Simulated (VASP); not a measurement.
Data:

```xyz
2
Lattice="-2.9631 2.9631 1.6139 2.9631 -2.9631 1.6139 2.9631 2.9631 -1.6139" Properties=species:S:1:pos:R:3 pbc="T T T"
Sn     2.8631     0.0000     0.8069
Sn     0.0000     5.9262     0.0000
```

All values below come from PBE GGA, VASP's PBE PAW potentials (set 64) (plane waves; VASP 6.6.1). Run with 480 eV cut-off, 12×12×12 Γ-centred mesh, first-order Methfessel-Paxton smearing of 0.10 eV, potentials Sn_d.

Unless said otherwise, spin-orbit coupling is left out, though it shifts the bands of the heavy elements here.

Problem. What does the run give for the energy per atom (σ→0), largest force, band gap (on the k-mesh) with the smallest direct gap where there is one?

Solution. 
```
Property                                                     Value
------------------------  ----------------------------------------
band gap (on the k-mesh)  none (metal, semimetal or under 0.01 eV)
energy per atom (σ→0)                           -366.4 kJ/mol-atom
largest force                                           0.337 eV/Å
```

Only differences to runs with the same potentials and settings are physical.

The compound is Sn in the beta structure. This cell was strained or had an atom moved on purpose.
